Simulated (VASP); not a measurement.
These are PBE GGA, VASP's PBE PAW potentials (set 64) (plane waves; VASP 6.6.1) values and carry that method's errors.

The input files of a VASP run:

### POSCAR
```
Cu24Zn12Ge12S48
13.1350750
 -0.4067816671   0.4067816671   0.8179592378
  0.4067816671  -0.4067816671   0.8179592378
  0.6101725007   0.6101725007  -1.2269388567
Zn Cu Ge S
12 24 12 48
Cart
  0.0000440534   0.0000440534  -0.0000320906
  0.2034346835   0.2034346835  -0.4090113005
  0.4068259239   0.4068259239  -0.8179917374
  0.2034348869  -0.2033467802   0.4089475283
  0.4068255171   0.0000438500  -0.0000316816
  0.6102167575   0.2034350903  -0.4090121185
 -0.2033467802   0.2034348869   0.4089475283
  0.0000438500   0.4068255171  -0.0000316816
  0.2034350903   0.6102167575  -0.4090121185
  0.0000440534   0.0000440534   0.8179271472
  0.2034346835   0.2034346835   0.4089479373
  0.4068259239   0.4068259239  -0.0000324996
  0.2032204872  -0.0000512969   0.2042971374
 -0.0000512969   0.2032204872   0.2042971374
  0.4066111174   0.2033393333  -0.2046820725
  0.2033393333   0.4066111174  -0.2046820725
  0.6100017476   0.4067299634  -0.6136612824
  0.4067299634   0.6100017476  -0.6136612824
  0.4066113208  -0.2034421305   0.6132767563
  0.2033395367  -0.0001703464   0.6132767563
  0.6100019510  -0.0000515003   0.2042975464
  0.4067301668   0.2032202838   0.2042975464
  0.8133925811   0.2033391299  -0.2046816635
  0.6101207970   0.4066109140  -0.2046816635
 -0.0001703464   0.2033395367   0.6132767563
 -0.2034421305   0.4066113208   0.6132767563
  0.2032202838   0.4067301668   0.2042975464
 -0.0000515003   0.6100019510   0.2042975464
  0.4066109140   0.6101207970  -0.2046816635
  0.2033391299   0.8133925811  -0.2046816635
  0.2032204872  -0.0000512969   1.0222563752
 -0.0000512969   0.2032204872   1.0222563752
  0.4066111174   0.2033393333   0.6132771653
  0.2033393333   0.4066111174   0.6132771653
  0.6100017476   0.4067299634   0.2042979554
  0.4067299634   0.6100017476   0.2042979554
  0.0000577415   0.0000577415   0.4090910537
  0.2034483717   0.2034483717   0.0001118438
  0.4068396121   0.4068396121  -0.4088685931
  0.2034485751  -0.2033330920   0.8180706726
  0.4068392053   0.0000575381   0.4090914627
  0.6102304457   0.2034487785   0.0001110258
 -0.2033330920   0.2034485751   0.8180706726
  0.0000575381   0.4068392053   0.4090914627
  0.2034487785   0.6102304457   0.0001110258
  0.0000577415   0.0000577415   1.2270502915
  0.2034483717   0.2034483717   0.8180710816
  0.4068396121   0.4068396121   0.4090906447
  0.0990004809   0.0990004809   0.5131538668
  0.0988275787  -0.0986063720   0.3047972486
  0.1042898079   0.1042898079   0.1044948565
 -0.0986063720   0.0988275787   0.3047972486
  0.3023911111   0.3023911111   0.1041746569
  0.3022182089   0.1047842582  -0.1041819613
  0.3076804380   0.3076804380  -0.3044843534
  0.1047842582   0.3022182089  -0.1041819613
  0.5057817413   0.5057817413  -0.3048045530
  0.5056094493   0.3081754985  -0.5131623982
  0.5110710682   0.5110710682  -0.7134635633
  0.3081754985   0.5056094493  -0.5131623982
  0.3023913145  -0.1043903527   0.9221334857
  0.3022184123  -0.3019972056   0.7137768675
  0.3076806414  -0.0991010257   0.5134744754
  0.1047844615  -0.1045632549   0.7137768675
  0.5057819447   0.0990002775   0.5131542758
  0.5056090425  -0.0986065754   0.3047976576
  0.5110712716   0.1042896045   0.1044952655
  0.3081750917   0.0988273753   0.3047976576
  0.7091725749   0.3023909077   0.1041750659
  0.7090002828   0.1047846649  -0.1041827793
  0.7144619018   0.3076802347  -0.3044839444
  0.5115663321   0.3022186157  -0.1041827793
 -0.1043903527   0.3023913145   0.9221334857
 -0.1045632549   0.1047844615   0.7137768675
 -0.0991010257   0.3076806414   0.5134744754
 -0.3019972056   0.3022184123   0.7137768675
  0.0990002775   0.5057819447   0.5131542758
  0.0988273753   0.3081750917   0.3047976576
  0.1042896045   0.5110712716   0.1044952655
 -0.0986065754   0.5056090425   0.3047976576
  0.3023909077   0.7091725749   0.1041750659
  0.3022186157   0.5115663321  -0.1041827793
  0.3076802347   0.7144619018  -0.3044839444
  0.1047846649   0.7090002828  -0.1041827793
  0.0990004809   0.0990004809   1.3311131046
  0.0988275787  -0.0986063720   1.1227564864
  0.1042898079   0.1042898079   0.9224540943
 -0.0986063720   0.0988275787   1.1227564864
  0.3023911111   0.3023911111   0.9221338947
  0.3022182089   0.1047842582   0.7137772765
  0.3076804380   0.3076804380   0.5134748844
  0.1047842582   0.3022182089   0.7137772765
  0.5057817413   0.5057817413   0.5131546848
  0.5056094493   0.3081754985   0.3047968396
  0.5110710682   0.5110710682   0.1044956745
  0.3081754985   0.5056094493   0.3047968396
```

### KPOINTS
```
Automatic
0
gamma
1 1 1
```

**INCAR**
```
ALGO = Fast
EDIFF = 1E-6
ENCUT = 400
GGA = PE
ISMEAR = 0
LASPH = .TRUE.
LCHARG = .FALSE.
LMAXMIX = 4
LORBIT = 11
LREAL = Auto
LVHAR = .TRUE.
LWAVE = .FALSE.
NELM = 100
NELMIN = 4
PREC = Normal
SIGMA = 0.05
SYMPREC = 1E-4
SYSTEM = Cu24Zn12Ge12S48
```

POTCAR, in this order: Zn Cu Ge S (PBE.64 set). Program: vasp_gam. Read from the step before: WAVECAR.

Output of the run:

### OSZICAR
```
       N       E                     dE             d eps       ncg     rms          rms(c)
DAV:   1    -0.396815534997E+03   -0.39682E+03   -0.23343E-05  1144   0.176E-02    0.821E-03
RMM:   2    -0.396815533791E+03    0.12061E-05   -0.90830E-06   875   0.963E-03    0.435E-03
RMM:   3    -0.396815533381E+03    0.40987E-06   -0.38151E-06   822   0.564E-03    0.222E-03
RMM:   4    -0.396815533378E+03    0.28667E-08   -0.19002E-06   665   0.313E-03
   1 F= -.39681553E+03 E0= -.39681553E+03  d E =-.106209E-04
```

### OUTCAR
```
------------------------ aborting loop because EDIFF is reached ----------------------------------------
  FORCE on cell =-STRESS in cart. coord.  units (eV):
  Direction    XX          YY          ZZ          XY          YZ          ZX
  --------------------------------------------------------------------------------------
  Total       -0.4178327     -0.4178327     -3.8278095     -1.7014223     -1.7884965     -1.7884972
  in kB       -0.3637556     -0.3637556     -3.3324034     -1.4812194     -1.5570241     -1.5570248
  external PRESSURE =      -1.3533048 kB  Pullay stress =       0.0000000 kB
  volume of cell :     1840.36
      direct lattice vectors                 reciprocal lattice vectors
    -5.343107707  5.343107707 10.743955935    -0.000000000  0.093578499  0.046537793
     5.343107707 -5.343107707 10.743955935     0.093578499 -0.000000000  0.046537793
     8.014661560  8.014661560-16.115933903     0.062385666  0.062385666  0.000000000
  FREE ENERGIE OF THE ION-ELECTRON SYSTEM (eV)
  ---------------------------------------------------
  free  energy   TOTEN  =      -396.8155333782 eV

  energy  without entropy=     -396.8155227573  energy(sigma->0) =     -396.81552807

 total charge

# of ion       s       p       d       tot
------------------------------------------
    1        0.515   0.435   9.793  10.743
    2        0.515   0.435   9.793  10.743
    3        0.515   0.435   9.793  10.743
    4        0.515   0.435   9.793  10.743
    5        0.515   0.435   9.793  10.743
    6        0.515   0.435   9.793  10.743
    7        0.515   0.435   9.793  10.743
    8        0.515   0.435   9.793  10.743
    9        0.515   0.435   9.793  10.743
   10        0.515   0.435   9.793  10.743
   11        0.515   0.435   9.793  10.743
   12        0.515   0.435   9.793  10.743
   13        0.366   0.373   9.258   9.998
   14        0.366   0.373   9.258   9.998
   15        0.366   0.373   9.258   9.998
   16        0.366   0.373   9.258   9.998
   17        0.366   0.373   9.258   9.998
   18        0.366   0.373   9.258   9.998
   19        0.366   0.373   9.258   9.998
   20        0.366   0.373   9.258   9.998
   21        0.366   0.373   9.258   9.998
   22        0.366   0.373   9.258   9.998
   23        0.366   0.373   9.258   9.998
   24        0.366   0.373   9.258   9.998
   25        0.366   0.373   9.258   9.998
   26        0.366   0.373   9.258   9.998
   27        0.366   0.373   9.258   9.998
   28        0.366   0.373   9.258   9.998
   29        0.366   0.373   9.258   9.998
   30        0.366   0.373   9.258   9.998
   31        0.366   0.373   9.258   9.998
   32        0.366   0.373   9.258   9.998
   33        0.366   0.373   9.258   9.998
   34        0.366   0.373   9.258   9.998
   35        0.366   0.373   9.258   9.998
   36        0.366   0.373   9.258   9.998
   37        1.097   1.089   0.147   2.332
   38        1.097   1.089   0.147   2.332
   39        1.097   1.089   0.147   2.332
   40        1.097   1.089   0.147   2.332
   41        1.097   1.089   0.147   2.332
   42        1.097   1.089   0.147   2.332
   43        1.097   1.089   0.147   2.332
   44        1.097   1.089   0.147   2.332
   45        1.097   1.089   0.147   2.332
   46        1.097   1.089   0.147   2.332
   47        1.097   1.089   0.147   2.332
   48        1.097   1.089   0.147   2.332
   49        1.322   2.385   0.000   3.707
   50        1.323   2.385   0.000   3.708
   51        1.323   2.384   0.000   3.707
   52        1.323   2.385   0.000   3.708
   53        1.322   2.385   0.000   3.707
   54        1.323   2.385   0.000   3.708
   55        1.323   2.384   0.000   3.707
   56        1.323   2.385   0.000   3.708
   57        1.322   2.385   0.000   3.707
   58        1.323   2.385   0.000   3.708
   59        1.323   2.384   0.000   3.707
   60        1.323   2.385   0.000   3.708
   61        1.322   2.385   0.000   3.707
   62        1.323   2.385   0.000   3.708
   63        1.323   2.384   0.000   3.707
   64        1.323   2.385   0.000   3.708
   65        1.322   2.385   0.000   3.707
   66        1.323   2.385   0.000   3.708
   67        1.323   2.384   0.000   3.707
   68        1.323   2.385   0.000   3.708
   69        1.322   2.385   0.000   3.707
   70        1.323   2.385   0.000   3.708
   71        1.323   2.384   0.000   3.707
   72        1.323   2.385   0.000   3.708
   73        1.322   2.385   0.000   3.707
   74        1.323   2.385   0.000   3.708
   75        1.323   2.384   0.000   3.707
   76        1.323   2.385   0.000   3.708
   77        1.322   2.385   0.000   3.707
   78        1.323   2.385   0.000   3.708
   79        1.323   2.384   0.000   3.707
   80        1.323   2.385   0.000   3.708
   81        1.322   2.385   0.000   3.707
   82        1.323   2.385   0.000   3.708
   83        1.323   2.384   0.000   3.707
   84        1.323   2.385   0.000   3.708
   85        1.322   2.385   0.000   3.707
   86        1.323   2.385   0.000   3.708
   87        1.323   2.384   0.000   3.707
   88        1.323   2.385   0.000   3.708
...
```
(Selected blocks of OUTCAR.)

The supercell is sampled at Γ alone, which is coarse: total energies, pressure and levels can be off, energies of defects by several tenths of an eV.

The cell is a supercell, built from a database entry that may be metastable or hypothetical.
